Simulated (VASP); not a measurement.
# Ba2Hg (P-3m1) in VASP: reference runs

How does Ba2Hg come out in PBE? The cell is run as given.

All numbers are computed with VASP 6.6.1; they aren't measurements. Logs are shortened: lines on timing, memory, paths and dates and some standing lists are left out, and cuts for length are marked.

## (1) The crystal as given

The structure is trigonal, space group P-3m1 (No. 164). Conventional cell: a = 4.790 Å, b = 4.790 Å, c = 8.106 Å, α = 90.00°, β = 90.00°, γ = 120.00°. Around Ba (site symmetry 3m) lie 3 Hg at 3.46 Å. Hg (site symmetry -3m) has 6 Ba at 3.46 Å as nearest neighbours.

The cell was built by a generator and needn't be a form met in nature.

## (2) Single point, PBE

File INCAR:

```
SYSTEM = Ba2Hg
  ALGO = Normal
  EDIFF = 1E-7
  ENCUT = 520
  GGA = PE
  ISIF = 2
  ISMEAR = -1
  LASPH = .True.
  LCHARG = .False.
  LREAL = .False.
  LWAVE = .False.
  NBANDS = 23
  NELM = 80
  PREC = Accurate
  SIGMA = 0.05
```

File KPOINTS:

```
k-points
0
Gamma
  7 7 4
  0 0 0
```

File POSCAR:

```
Ba2Hg
1.0
    4.7902100000      0.0000000000      0.0000000000
   -2.3951000000      4.1484400000      0.0000000000
    0.0000000000      0.0000000000      8.1064400000
Ba Hg
2 1
Direct
    0.3333300000      0.6666700000      0.2559200000
    0.6666700000      0.3333300000      0.7440800000
    0.0000000000      0.0000000000      0.0000000000
```

Potentials or basis: VASP PAW PBE potentials, release 64 (Ba_sv, Hg).

Command:

```bash
> cat potpaw_PBE.64/Ba_sv/POTCAR potpaw_PBE.64/Hg/POTCAR > POTCAR
> mpirun -np 1 vasp_std > vasp.out
```

OUTCAR:

```text
SYSTEM = Ba2Hg
   EDIFF = 1E-7
   ENCUT = 520
   GGA = PE
   ISIF = 2
   ISMEAR = -1
   LASPH = .True.
   LREAL = .False.
   NELM = 80
   PREC = Accurate

 ion  position               nearest neighbor table
   1  0.333  0.667  0.256-   3 3.46   3 3.46   3 3.46
   2  0.667  0.333  0.744-   3 3.46   3 3.46   3 3.46
   3  0.000  0.000  0.000-   1 3.46   2 3.46   1 3.46   2 3.46   2 3.46   1 3.46

  LATTYP: Found a hexagonal cell.
 ALAT       =     4.7902100000
 C/A-ratio  =     1.6922932398

  Lattice vectors:

 A1 = (   4.7902100000,   0.0000000000,   0.0000000000)
 A2 = (  -2.3951000000,   4.1484400000,   0.0000000000)
 A3 = (   0.0000000000,   0.0000000000,   8.1064400000)

Analysis of symmetry for initial positions (statically):
=====================================================================
 Subroutine PRICEL returns:
 Original cell was already a primitive cell.

 Routine SETGRP: Setting up the symmetry group for a
 hexagonal supercell.

 Subroutine GETGRP returns: Found  4 space group operations
 (whereof  4 operations were pure point group operations)
 out of a pool of 24 trial point group operations.

The static configuration has the point symmetry C_2h.

Analysis of symmetry for dynamics (positions and initial velocities):
=====================================================================
 Subroutine PRICEL returns:
 Original cell was already a primitive cell.

 Routine SETGRP: Setting up the symmetry group for a
 hexagonal supercell.

 Subroutine GETGRP returns: Found  4 space group operations
 (whereof  4 operations were pure point group operations)
 out of a pool of 24 trial point group operations.

The dynamic configuration has the point symmetry C_2h.

 Subroutine INISYM returns: Found  4 space group operations
 (whereof  4 operations are pure point group operations),
 and found     1 'primitive' translations

----------------------------------------------------------------------------------------

                                     Primitive cell

  volume of cell :     161.0904

  direct lattice vectors                    reciprocal lattice vectors
     4.790210000  0.000000000  0.000000000     0.208759115  0.120526983  0.000000000
    -2.395100000  4.148440000  0.000000000     0.000000000  0.241054469  0.000000000
     0.000000000  0.000000000  8.106440000     0.000000000  0.000000000  0.123358712

  length of vectors
     4.790210000  4.790204426  8.106440000     0.241054188  0.241054469  0.123358712

  position of ions in fractional coordinates (direct lattice)
     0.333330000  0.666670000  0.255920000
     0.666670000  0.333330000  0.744080000
     0.000000000  0.000000000  0.000000000

  ion indices of the primitive-cell ions
   primitive index   ion index
                 1           1
                 2           2
                 3           3

----------------------------------------------------------------------------------------

 KPOINTS: k-points

Automatic generation of k-mesh.
 Grid dimensions read from file:
 generate k-points for:    7    7    4

 Generating k-lattice:

  Cartesian coordinates                     Fractional coordinates (reciprocal lattice)
     0.029822731  0.017218140  0.000000000     0.142857143 -0.000000000  0.000000000
     0.000000000  0.034436353  0.000000000     0.000000000  0.142857143  0.000000000
     0.000000000  0.000000000  0.030839678     0.000000000  0.000000000  0.250000000

  Length of vectors
     0.034436313  0.034436353  0.030839678

  Shift w.r.t. Gamma in fractional coordinates (k-lattice)
     0.000000000  0.000000000  0.000000000

 Subroutine IBZKPT returns following result:
 ===========================================

 Found     60 irreducible k-points:

 Following reciprocal coordinates:
            Coordinates               Weight
  0.000000  0.000000  0.000000      1.000000
  0.142857  0.000000  0.000000      4.000000
 -0.142857  0.142857  0.000000      2.000000
  0.285714  0.000000  0.000000      4.000000
 -0.285714  0.285714  0.000000      2.000000
  0.428571  0.000000  0.000000      4.000000
[... 16 lines left out ...]
  0.000000  0.285714  0.250000      4.000000
 -0.285714  0.285714  0.250000      2.000000
 [... further k-points ...]
   k-points           NKPTS =     60   k-points in BZ     NKDIM =     60   number of bands    NBANDS=     23
   number of dos      NEDOS =    301   number of ions     NIONS =      3
   total plane-waves  NPLWV =  77760
   dimension x,y,z NGX =    36 NGY =   36 NGZ =   60
   dimension x,y,z NGXF=    72 NGYF=   72 NGZF=  120
   ions per type =               2   1
   NGX,Y,Z   is equivalent  to a cutoff of  12.49, 12.49, 12.30 a.u.
   NGXF,Y,Z  is equivalent  to a cutoff of  24.99, 24.99, 24.61 a.u.
 SYSTEM =  Ba2Hg
   PREC   = accura    normal or accurate (medium, high low for compatibility)
   ISTART =      0    job   : 0-new  1-cont  2-samecut
   ICHARG =      2    charge: 1-file 2-atom 10-const
   ISPIN  =      1    spin polarized calculation?
   LNONCOLLINEAR =      F non collinear calculations
   LSORBIT =      F    spin-orbit coupling
   LASPH  =      T    aspherical Exc in radial PAW
   ENCUT  =  520.0 eV  38.22 Ry    6.18 a.u.   8.91  8.91 15.07*2*pi/ulx,y,z
   NELM   =     80;   NELMIN=  2; NELMDL= -5     # of ELM steps
   EDIFF  = 0.1E-06   stopping-criterion for ELM
   LREAL  =      F    real-space projection
   EDIFFG = 0.1E-05   stopping-criterion for IOM
   NSW    =      0    number of steps for IOM
   IBRION =     -1    ionic relax: 0-MD 1-quasi-New 2-CG
   NFREE  =      0    steps in history (QN), initial steepest desc. (CG)
   ISIF   =      2    stress and relaxation
   ISYM   =      2    0-nonsym 1-usesym 2-fastsym
   POTIM  = 0.5000    time-step for ionic-motion
   TEBEG  =    0.0;   TEEND  =   0.0 temperature during run
   PSTRESS=    0.0 pullay stress
   NELECT =      32.0000    total number of electrons
   NUPDOWN=      -1.0000    fix difference up-down
   EMIN   =  10.00;   EMAX   =-10.00  energy-range for DOS
   EFERMI =   0.00;   METHOD = LEGACY
   ISMEAR =    -1;   SIGMA  =   0.05  broadening in eV -4-tet -1-fermi 0-gaus
   EFERMI_NEDOS =   21; number of points for ismear=-14 and -15
   IALGO  =     38    algorithm
   IMIX   =      4    mixing-type and parameters
     AMIX     =   0.40;   BMIX     =  1.00
     AMIX_MAG =   1.60;   BMIX_MAG =  1.00
  volume/ion in A,a.u.               =      53.70       362.36
  Fermi-wavevector in a.u.,A,eV,Ry     =   0.955216  1.805097 12.414470  0.912438
  Thomas-Fermi vector in A             =   2.084034
   LORBIT       =      0    0 simple, 1 ext, 2 COOP (PROOUT), +10 PAW based schemes
   GGA     = PE    functional components
   LHFCALC =     F    Hartree Fock is set to
   AEXX    =    0.0000 exact exchange contribution
   IVDW    =     0    specifies the selected vdW correction
   LEPSILON=     F    determine dielectric tensor
   LRPA    =     F    only Hartree local field effects (RPA)
 non-spin polarized calculation
  energy-cutoff  :      520.00
  volume of cell :      161.09
 maximum number of plane-waves:      4368
   NGX = 17   NGY = 17   NGZ = 31

 number of electron      31.9999998 magnetization

 Free energy of the ion-electron system (eV)
  ---------------------------------------------------
  ext. energy  EPLUGINS =         0.00000000
  ---------------------------------------------------
  free energy    TOTEN  =        -4.78394796 eV

  energy without entropy =       -4.73921783  energy(sigma->0) =       -4.76158290

 E-fermi :   1.6442     XC(G=0):  -7.6225

 val. band max:        1.6429185736   @ k =   0.4286   0.4286   0.2500
 cond. band min:       1.6449964087   @ k =   0.2857   0.2857   0.5000
 fundamental gap:      0.0020778351
 Fermi energy:         1.6442471379

 k-point     1 :       0.0000    0.0000    0.0000
  band No.  band energies     occupation
      1     -27.3384      2.00000
      2     -27.3257      2.00000
      3     -12.6634      2.00000
      4     -12.4512      2.00000
      5     -12.4512      2.00000
      6     -12.4339      2.00000
[... 15 lines left out ...]
     22       4.2707      0.00000
     23       4.2708      0.00000

 k-point     2 :       0.1429    0.0000    0.0000
  band No.  band energies     occupation
      1     -27.3357      2.00000
      2     -27.3243      2.00000
      3     -12.6457      2.00000
      4     -12.4822      2.00000
      5     -12.4589      2.00000
      6     -12.4556      2.00000
[... 15 lines left out ...]
     22       3.8023      0.00000
     23       3.9909      0.00000

 k-point     3 :      -0.1429    0.1429    0.0000
  band No.  band energies     occupation
      1     -27.3357      2.00000
      2     -27.3243      2.00000
      3     -12.6457      2.00000
      4     -12.4822      2.00000
      5     -12.4589      2.00000
      6     -12.4556      2.00000
[... 15 lines left out ...]
     22       3.8023      0.00000
     23       3.9909      0.00000

 k-point     4 :       0.2857    0.0000    0.0000
  band No.  band energies     occupation
      1     -27.3295      2.00000
      2     -27.3214      2.00000
      3     -12.6034      2.00000
      4     -12.5623      2.00000
      5     -12.5371      2.00000
      6     -12.4759      2.00000
[... 15 lines left out ...]
     22       3.9903      0.00000
     23       4.5861      0.00000

 k-point     5 :      -0.2857    0.2857    0.0000
  band No.  band energies     occupation
      1     -27.3295      2.00000
      2     -27.3214      2.00000
      3     -12.6034      2.00000
      4     -12.5623      2.00000
      5     -12.5371      2.00000
      6     -12.4759      2.00000
[... 434 lines left out ...]
 k-point    22 :       0.2857    0.0000    0.2500
  band No.  band energies     occupation
      1     -27.3283      2.00000
      2     -27.3226      2.00000
      3     -12.5956      2.00000
      4     -12.5648      2.00000
      5     -12.5332      2.00000
      6     -12.4693      2.00000
[... 15 lines left out ...]
     22       4.0750      0.00000
     23       4.6010      0.00000

 k-point    23 :       0.0000    0.2857    0.2500
  band No.  band energies     occupation
      1     -27.3285      2.00000
      2     -27.3225      2.00000
      3     -12.6141      2.00000
      4     -12.5626      2.00000
      5     -12.5235      2.00000
      6     -12.4764      2.00000
[... 15 lines left out ...]
     22       3.8303      0.00000
     23       4.5739      0.00000

 k-point    24 :      -0.2857    0.2857    0.2500
  band No.  band energies     occupation
      1     -27.3283      2.00000
      2     -27.3226      2.00000
      3     -12.5956      2.00000
      4     -12.5648      2.00000
      5     -12.5332      2.00000
      6     -12.4693      2.00000
[... 15 lines left out ...]
     22       4.0750      0.00000
     23       4.6010      0.00000

 [... further k-points ...]

------------------------ aborting loop because EDIFF is reached ----------------------------------------

  FORCE on cell =-STRESS in cart. coord.  units (eV):
  Direction    XX          YY          ZZ          XY          YZ          ZX
  --------------------------------------------------------------------------------------
  -------------------------------------------------------------------------------------
  Total        0.1370361      0.1369719      0.2106596     -0.0000552     -0.0000288      0.0000499
  in kB        1.3629376      1.3622995      2.0951850     -0.0005490     -0.0002867      0.0004962
  external PRESSURE =       1.6068074 kB  Pullay stress =       0.0000000 kB

 VOLUME and BASIS-vectors are now :
 -----------------------------------------------------------------------------
  energy-cutoff  :      520.00
  volume of cell :      161.09
      direct lattice vectors                 reciprocal lattice vectors
     4.790210000  0.000000000  0.000000000     0.208759115  0.120526983  0.000000000
    -2.395100000  4.148440000  0.000000000     0.000000000  0.241054469  0.000000000
     0.000000000  0.000000000  8.106440000     0.000000000  0.000000000  0.123358712

 POSITION                                       TOTAL-FORCE (eV/Angst)
 -----------------------------------------------------------------------------------
     -0.00002      2.76564      2.07460         0.000019     -0.000011      0.045330
      2.39513      1.38280      6.03184        -0.000019      0.000011     -0.045330
      0.00000      0.00000      0.00000         0.000000      0.000000      0.000000
 -----------------------------------------------------------------------------------
    total drift:                               -0.000000     -0.000000      0.000000

  FREE ENERGIE OF THE ION-ELECTRON SYSTEM (eV)
  ---------------------------------------------------
  free  energy   TOTEN  =        -4.7839479632 eV

  energy  without entropy=       -4.7392178343  energy(sigma->0) =       -4.76158290
```

Run time: 90 s. Hardware: 1 thread of Intel Xeon 6975P-C (Granite Rapids), shared host; peak memory 0.4 GiB.

What came out:

```yaml
Free_energy: -4.7839 eV
Pressure: 0.2 GPa
Largest_force: 0.045 eV/Å
Band_gap_on_the_k_mesh: none (metal or under the smearing width)
```

Forces on the atoms (eV/Å):
```
Ba   0.000  0.000  0.045
Ba   0.000  0.000 -0.045
Hg   0.000  0.000  0.000
```

Levels at points of the mesh, in eV from the Fermi level:
```
           k point  band 14  band 15  band 16  band 17  band 18  band 19
(0.00, 0.00, 0.00)    -5.39    -1.46    -0.93     0.96     0.96     1.63
(0.00, 0.00, 0.50)    -5.27    -2.22     0.49     0.55     0.86     0.86
```

Spin-orbit coupling is left out, which matters for the levels of Ba, Hg.
